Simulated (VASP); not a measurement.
# Mg2TeS (P4/mmm) in VASP: single point with PBE

Aim: the single point of Mg2TeS with PBE.

Everything below comes from runs of VASP 6.6.1. Logs are shortened: lines on timing, memory, paths and dates and some standing lists are left out, and cuts for length are marked.

### Step 1. The cell of the first run

Symmetry: P4/mmm, No. 123, tetragonal system. Conventional cell: a = 3.988 Å, b = 3.988 Å, c = 5.592 Å, α = 90.00°, β = 90.00°, γ = 90.00°. S (site symmetry 4/mmm) has 6 Mg at 2.80 to 2.82 Å within 3.7 Å. Within 3.7 Å of Mg (site symmetry 4/mmm) lie 2 S at 2.80 Å and 4 Te at 2.82 Å. Within 3.7 Å of Mg (site symmetry 4/mmm) lie 2 Te at 2.80 Å and 4 S at 2.82 Å. Within 3.7 Å of Te (site symmetry 4/mmm) lie 6 Mg at 2.80 to 2.82 Å.

### Step 2. Single point, PBE

The input, INCAR:

```
PREC = Accurate
ENCUT = 600
EDIFF = 1E-6
ISMEAR = 0
SIGMA = 0.01
LREAL = F
LASPH = T
NELM = 120
ALGO = Normal
ISIF = 2
LWAVE = F
LCHARG = F
GGA = PE
NBANDS = 16
GGA_COMPAT = F
```

The input, KPOINTS:

```
regular mesh
0
Gamma
  6 6 4
```

The input, POSCAR:

```
Mg2TeS
1.0
    3.9881277409      0.0000000000      0.0000000000
    0.0000000000      3.9881277409      0.0000000000
    0.0000000000      0.0000000000      5.5917658235
S Mg Te
1 2 1
Direct
    0.0000000000      0.0000000000      0.0000000000
    0.0000000000      0.0000000000      0.5000000000
    0.5000000000      0.5000000000      0.0000000000
    0.5000000000      0.5000000000      0.5000000000
```

Potentials or basis: VASP PAW PBE potentials, release 64 (S, Mg, Te).

Launch:

```sh
> cat potpaw_PBE.64/S/POTCAR potpaw_PBE.64/Mg/POTCAR potpaw_PBE.64/Te/POTCAR > POTCAR
> mpirun -np 1 vasp_std > vasp.out
```

OUTCAR:

```text
PREC = Accurate
   ENCUT = 600
   EDIFF = 1E-6
   ISMEAR = 0
   LREAL = F
   LASPH = T
   NELM = 120
   ISIF = 2
   GGA = PE

 ion  position               nearest neighbor table
   1  0.000  0.000  0.000-   2 2.80   2 2.80   3 2.82   3 2.82   3 2.82   3 2.82
   2  0.000  0.000  0.500-   1 2.80   1 2.80   4 2.82   4 2.82   4 2.82   4 2.82
   3  0.500  0.500  0.000-   4 2.80   4 2.80   1 2.82   1 2.82   1 2.82   1 2.82
   4  0.500  0.500  0.500-   3 2.80   3 2.80   2 2.82   2 2.82   2 2.82   2 2.82

  LATTYP: Found a simple tetragonal cell.
 ALAT       =     3.9881277409
 C/A-ratio  =     1.4021029884

  Lattice vectors:

 A1 = (   3.9881277409,   0.0000000000,   0.0000000000)
 A2 = (   0.0000000000,   3.9881277409,   0.0000000000)
 A3 = (   0.0000000000,   0.0000000000,   5.5917658235)

Analysis of symmetry for initial positions (statically):
=====================================================================
 Subroutine PRICEL returns:
 Original cell was already a primitive cell.

 Routine SETGRP: Setting up the symmetry group for a
 simple tetragonal supercell.

 Subroutine GETGRP returns: Found 16 space group operations
 (whereof 16 operations were pure point group operations)
 out of a pool of 16 trial point group operations.

The static configuration has the point symmetry D_4h.

Analysis of symmetry for dynamics (positions and initial velocities):
=====================================================================
 Subroutine PRICEL returns:
 Original cell was already a primitive cell.

 Routine SETGRP: Setting up the symmetry group for a
 simple tetragonal supercell.

 Subroutine GETGRP returns: Found 16 space group operations
 (whereof 16 operations were pure point group operations)
 out of a pool of 16 trial point group operations.

The dynamic configuration has the point symmetry D_4h.

 Subroutine INISYM returns: Found 16 space group operations
 (whereof 16 operations are pure point group operations),
 and found     1 'primitive' translations

----------------------------------------------------------------------------------------

                                     Primitive cell

  volume of cell :      88.9379

  direct lattice vectors                    reciprocal lattice vectors
     3.988127741  0.000000000  0.000000000     0.250744225  0.000000000  0.000000000
     0.000000000  3.988127741  0.000000000     0.000000000  0.250744225  0.000000000
     0.000000000  0.000000000  5.591765824     0.000000000  0.000000000  0.178834385

  length of vectors
     3.988127741  3.988127741  5.591765824     0.250744225  0.250744225  0.178834385

  position of ions in fractional coordinates (direct lattice)
     0.000000000  0.000000000  0.000000000
     0.000000000  0.000000000  0.500000000
     0.500000000  0.500000000  0.000000000
     0.500000000  0.500000000  0.500000000

  ion indices of the primitive-cell ions
   primitive index   ion index
                 1           1
                 2           2
                 3           3
                 4           4

----------------------------------------------------------------------------------------

 KPOINTS: regular mesh

Automatic generation of k-mesh.
 Grid dimensions read from file:
 generate k-points for:    6    6    4

 Generating k-lattice:

  Cartesian coordinates                     Fractional coordinates (reciprocal lattice)
     0.041790704  0.000000000  0.000000000     0.166666667  0.000000000  0.000000000
     0.000000000  0.041790704  0.000000000     0.000000000  0.166666667  0.000000000
     0.000000000  0.000000000  0.044708596     0.000000000  0.000000000  0.250000000

  Length of vectors
     0.041790704  0.041790704  0.044708596

  Shift w.r.t. Gamma in fractional coordinates (k-lattice)
     0.000000000  0.000000000  0.000000000

 Subroutine IBZKPT returns following result:
 ===========================================

 Found     30 irreducible k-points:

 Following reciprocal coordinates:
            Coordinates               Weight
  0.000000  0.000000  0.000000      1.000000
  0.166667  0.000000  0.000000      4.000000
  0.333333  0.000000  0.000000      4.000000
  0.500000  0.000000  0.000000      2.000000
  0.166667  0.166667  0.000000      4.000000
  0.333333  0.166667  0.000000      8.000000
[... 16 lines left out ...]
  0.333333  0.000000  0.500000      4.000000
  0.500000  0.000000  0.500000      2.000000
 [... further k-points ...]
   k-points           NKPTS =     30   k-points in BZ     NKDIM =     30   number of bands    NBANDS=     16
   number of dos      NEDOS =    301   number of ions     NIONS =      4
   total plane-waves  NPLWV =  49152
   dimension x,y,z NGX =    32 NGY =   32 NGZ =   48
   dimension x,y,z NGXF=    64 NGYF=   64 NGZF=   96
   ions per type =               1   2   1
   NGX,Y,Z   is equivalent  to a cutoff of  13.34, 13.34, 14.27 a.u.
   NGXF,Y,Z  is equivalent  to a cutoff of  26.68, 26.68, 28.54 a.u.
 SYSTEM =  unknown system
   PREC   = accura    normal or accurate (medium, high low for compatibility)
   ISTART =      0    job   : 0-new  1-cont  2-samecut
   ICHARG =      2    charge: 1-file 2-atom 10-const
   ISPIN  =      1    spin polarized calculation?
   LNONCOLLINEAR =      F non collinear calculations
   LSORBIT =      F    spin-orbit coupling
   LASPH  =      T    aspherical Exc in radial PAW
   ENCUT  =  600.0 eV  44.10 Ry    6.64 a.u.   7.97  7.97 11.17*2*pi/ulx,y,z
   NELM   =    120;   NELMIN=  2; NELMDL= -5     # of ELM steps
   EDIFF  = 0.1E-05   stopping-criterion for ELM
   LREAL  =      F    real-space projection
   EDIFFG = 0.1E-04   stopping-criterion for IOM
   NSW    =      0    number of steps for IOM
   IBRION =     -1    ionic relax: 0-MD 1-quasi-New 2-CG
   NFREE  =      0    steps in history (QN), initial steepest desc. (CG)
   ISIF   =      2    stress and relaxation
   ISYM   =      2    0-nonsym 1-usesym 2-fastsym
   POTIM  = 0.5000    time-step for ionic-motion
   TEBEG  =    0.0;   TEEND  =   0.0 temperature during run
   PSTRESS=    0.0 pullay stress
   NELECT =      16.0000    total number of electrons
   NUPDOWN=      -1.0000    fix difference up-down
   EMIN   =  10.00;   EMAX   =-10.00  energy-range for DOS
   EFERMI =   0.00;   METHOD = LEGACY
   ISMEAR =     0;   SIGMA  =   0.01  broadening in eV -4-tet -1-fermi 0-gaus
   EFERMI_NEDOS =   21; number of points for ismear=-14 and -15
   IALGO  =     38    algorithm
   IMIX   =      4    mixing-type and parameters
     AMIX     =   0.40;   BMIX     =  1.00
     AMIX_MAG =   1.60;   BMIX_MAG =  1.00
  volume/ion in A,a.u.               =      22.23       150.05
  Fermi-wavevector in a.u.,A,eV,Ry     =   0.924171  1.746430 11.620634  0.854093
  Thomas-Fermi vector in A             =   2.049888
   LORBIT       =      0    0 simple, 1 ext, 2 COOP (PROOUT), +10 PAW based schemes
   GGA     = PE    functional components
   LHFCALC =     F    Hartree Fock is set to
   AEXX    =    0.0000 exact exchange contribution
   IVDW    =     0    specifies the selected vdW correction
   LEPSILON=     F    determine dielectric tensor
   LRPA    =     F    only Hartree local field effects (RPA)
 non-spin polarized calculation
 Gauss-broadening in eV      SIGMA  =   0.01
  energy-cutoff  :      600.00
  volume of cell :       88.94
 maximum number of plane-waves:      3016
 NGX is ok and might be reduce to    32
   NGX = 15   NGY = 15   NGZ = 23

 number of electron      16.0000001 magnetization

 Free energy of the ion-electron system (eV)
  ---------------------------------------------------
  ext. energy  EPLUGINS =         0.00000000
  ---------------------------------------------------
  free energy    TOTEN  =       -14.20149655 eV

  energy without entropy =      -14.20149655  energy(sigma->0) =      -14.20149655

 E-fermi :   4.2159     XC(G=0):  -9.2742

 val. band max:        4.1322691215   @ k =   0.0000   0.0000   0.0000
 cond. band min:       5.0953254018   @ k =   0.5000   0.5000   0.0000
 fundamental gap:      0.9630562803
 Fermi energy:         4.2159316146

 k-point     1 :       0.0000    0.0000    0.0000
  band No.  band energies     occupation
      1      -7.8709      2.00000
      2      -6.3274      2.00000
      3       0.0630      2.00000
      4       2.3712      2.00000
      5       2.3712      2.00000
      6       4.0285      2.00000
[... 8 lines left out ...]
     15      13.2989      0.00000
     16      13.4420      0.00000

 k-point     2 :       0.1667    0.0000    0.0000
  band No.  band energies     occupation
      1      -7.7262      2.00000
      2      -6.3022      2.00000
      3       0.2697      2.00000
      4       1.4713      2.00000
      5       2.5233      2.00000
      6       2.9526      2.00000
[... 8 lines left out ...]
     15      11.5995      0.00000
     16      12.7516      0.00000

 k-point     3 :       0.3333    0.0000    0.0000
  band No.  band energies     occupation
      1      -7.3661      2.00000
      2      -6.3061      2.00000
      3       0.3521      2.00000
      4       0.8692      2.00000
      5       1.5038      2.00000
      6       2.8477      2.00000
[... 8 lines left out ...]
     15      11.6297      0.00000
     16      11.9761      0.00000

 k-point     4 :       0.5000    0.0000    0.0000
  band No.  band energies     occupation
      1      -7.1101      2.00000
      2      -6.3768      2.00000
      3      -0.0402      2.00000
      4       0.8983      2.00000
      5       1.7328      2.00000
      6       1.8452      2.00000
[... 8 lines left out ...]
     15      10.9370      0.00000
     16      12.0290      0.00000

 k-point     5 :       0.1667    0.1667    0.0000
  band No.  band energies     occupation
      1      -7.5911      2.00000
      2      -6.2660      2.00000
      3       0.4710      2.00000
      4       1.5412      2.00000
      5       1.7570      2.00000
      6       2.5632      2.00000
[... 8 lines left out ...]
     15      11.6997      0.00000
     16      11.9915      0.00000

 k-point     6 :       0.3333    0.1667    0.0000
  band No.  band energies     occupation
      1      -7.2639      2.00000
      2      -6.2296      2.00000
      3       0.4700      2.00000
      4       1.0499      2.00000
      5       1.4205      2.00000
      6       2.1989      2.00000
[... 8 lines left out ...]
     15      11.7307      0.00000
     16      12.6024      0.00000
[... 267 lines left out ...]
 k-point    21 :       0.0000    0.0000    0.5000
  band No.  band energies     occupation
      1      -7.4082      2.00000
      2      -6.9664      2.00000
      3       1.1303      2.00000
      4       1.9085      2.00000
      5       2.9525      2.00000
      6       2.9525      2.00000
[... 8 lines left out ...]
     15      12.4338      0.00000
     16      12.4338      0.00000

 k-point    22 :       0.1667    0.0000    0.5000
  band No.  band energies     occupation
      1      -7.3280      2.00000
      2      -6.8232      2.00000
      3       0.6898      2.00000
      4       1.1215      2.00000
      5       3.0300      2.00000
      6       3.0472      2.00000
[... 8 lines left out ...]
     15      11.4687      0.00000
     16      11.6345      0.00000

 k-point    23 :       0.3333    0.0000    0.5000
  band No.  band energies     occupation
      1      -7.1545      2.00000
      2      -6.4907      2.00000
      3      -0.2467      2.00000
      4      -0.1087      2.00000
      5       3.1985      2.00000
      6       3.3007      2.00000
[... 8 lines left out ...]
     15      12.0810      0.00000
     16      12.3633      0.00000

 k-point    24 :       0.5000    0.0000    0.5000
  band No.  band energies     occupation
      1      -7.0601      2.00000
      2      -6.2916      2.00000
      3      -0.8582      2.00000
      4      -0.4733      2.00000
      5       3.2910      2.00000
      6       3.4220      2.00000
[... 8 lines left out ...]
     15      11.6318      0.00000
     16      11.6903      0.00000

 [... further k-points ...]

------------------------ aborting loop because EDIFF is reached ----------------------------------------

  FORCE on cell =-STRESS in cart. coord.  units (eV):
  Direction    XX          YY          ZZ          XY          YZ          ZX
  --------------------------------------------------------------------------------------
  -------------------------------------------------------------------------------------
  Total        0.4083068      0.4083068      0.3994955      0.0000000      0.0000000     -0.0000000
  in kB        7.3554652      7.3554652      7.1967326      0.0000000      0.0000000     -0.0000000
  external PRESSURE =       7.3025543 kB  Pullay stress =       0.0000000 kB

 VOLUME and BASIS-vectors are now :
 -----------------------------------------------------------------------------
  energy-cutoff  :      600.00
  volume of cell :       88.94
      direct lattice vectors                 reciprocal lattice vectors
     3.988127741  0.000000000  0.000000000     0.250744225  0.000000000  0.000000000
     0.000000000  3.988127741  0.000000000     0.000000000  0.250744225  0.000000000
     0.000000000  0.000000000  5.591765824     0.000000000  0.000000000  0.178834385

 POSITION                                       TOTAL-FORCE (eV/Angst)
 -----------------------------------------------------------------------------------
      0.00000      0.00000      0.00000         0.000000      0.000000      0.000000
      0.00000      0.00000      2.79588         0.000000      0.000000      0.000000
      1.99406      1.99406      0.00000         0.000000      0.000000      0.000000
      1.99406      1.99406      2.79588         0.000000      0.000000      0.000000
 -----------------------------------------------------------------------------------
    total drift:                                0.000000      0.000000     -0.000000

  FREE ENERGIE OF THE ION-ELECTRON SYSTEM (eV)
  ---------------------------------------------------
  free  energy   TOTEN  =       -14.2014965479 eV

  energy  without entropy=      -14.2014965479  energy(sigma->0) =      -14.20149655
```

It took 62 s on 1 thread of Intel Xeon 8481C, shared host; peak memory 0.25 GiB.

Results:

- Free energy: -14.2015 eV
- Pressure: 0.7 GPa
- Band gap on the k mesh: 0.96 eV (least direct gap 1.23 eV)

Levels at points of the mesh, in eV from the valence-band top:
| k point | band 5 | band 6 | band 7 | band 8 | band 9 | band 10 | band 11 | band 12 |
| --- | --- | --- | --- | --- | --- | --- | --- | --- |
| (0.00, 0.00, 0.00) | -1.76 | -0.10 | 0.00 | 0.00 | 1.23 | 2.80 | 3.59 | 6.87 |
| (0.50, 0.00, 0.00) | -2.40 | -2.29 | -0.88 | -0.30 | 4.00 | 4.46 | 5.96 | 6.03 |
| (0.50, 0.50, 0.00) | -1.80 | -1.72 | -1.69 | -1.69 | 0.96 | 1.78 | 3.71 | 3.71 |
| (0.00, 0.00, 0.50) | -1.18 | -1.18 | -0.87 | -0.87 | 3.39 | 3.87 | 4.27 | 5.24 |
| (0.50, 0.00, 0.50) | -0.84 | -0.71 | -0.44 | -0.23 | 3.11 | 4.26 | 5.22 | 5.29 |
| (0.50, 0.50, 0.50) | -2.90 | -2.90 | -2.61 | -2.53 | 3.19 | 4.94 | 6.13 | 6.35 |

Caveat: spin-orbit coupling is left out, which moves the levels of the heavy elements.
